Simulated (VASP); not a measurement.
Data:

```
CELL_PARAMETERS angstrom
      0.00000     2.14912     2.14912
      2.14912     0.00000     2.14912
      2.14912     2.14912     0.00000
ATOMIC_POSITIONS crystal
  Fe 0.00000 0.00000 0.00000
  O  0.50000 0.50000 0.50000
```

Method: PBE GGA, VASP's PBE PAW potentials (set 64) (plane waves; VASP 6.6.1). Numerical set-up: EDIFF = 1E-03, 400 eV cut-off, 4×4×4 Γ-centred mesh shifted by (0.5, 0.5, 0.5), first-order Methfessel-Paxton smearing of 0.50 eV, potentials Fe O.

At this cut-off the stress carries a Pulay error, which pulls relaxed volumes low.  Energy and stress use the plane-wave basis of the starting cell. The run has a spin-polarised start and, with one Fe per cell, is ferromagnetic; it comes out metallic, whereas real FeO is an insulator that orders antiferromagnetically at low temperature. Other spin orders were not tried in this run.

**Question.** The ions, cell shape and volume are relaxed. Predict the relaxed structure.

**Answer.** 
```
CELL_PARAMETERS angstrom
      0.00000     2.13433     2.13433
      2.13433     0.00000     2.13433
      2.13433     2.13433     0.00000
ATOMIC_POSITIONS crystal
  Fe 0.00000 0.00000 0.00000
  O  0.50000 0.50000 0.50000
```
Space group Fm-3m (225), at a tolerance of 0.03 Å. The cell ends with 4.04 μB, on the sites 3.64 0.32 μB.

**Question.** How do energy and volume change from the first to the last step?

**Answer.** The energy (σ→0) changes by -2.3 meV/atom and the volume by -2.1 %, in 4 ionic steps.

| step | E(σ→0) (eV) | max force (eV/Å) | pressure (GPa) | volume (Å³) |
|---|---|---|---|---|
| 1 | -14.9473 | 0.000 | -3.39 | 19.85 |
| 2 | -14.9498 | 0.000 | 6.37 | 19.25 |
| 3 | -14.9522 | 0.000 | -1.43 | 19.49 |
| 4 | -14.9518 | 0.000 | -0.03 | 19.45 |

The structure comes from a computed database's FeO entry; how it stands against other phases isn't given here. This run relaxes it. Symmetry was kept, so distortions that lower it aren't found. The k-mesh is coarse (spacing up to 0.64 per Å, 2π included), so the numbers may not be converged in it. The run is one of a series of settings (EDIFF = 1E-03, EDIFFG = -0.01, IBRION = 2, ISIF = 3, ISMEAR = 1, NSW = 50, SIGMA = 0.5, KPOINTS 4×4×4 Γ-centred mesh shifted by (0.5, 0.5, 0.5) against the base run), some of them coarse on purpose.
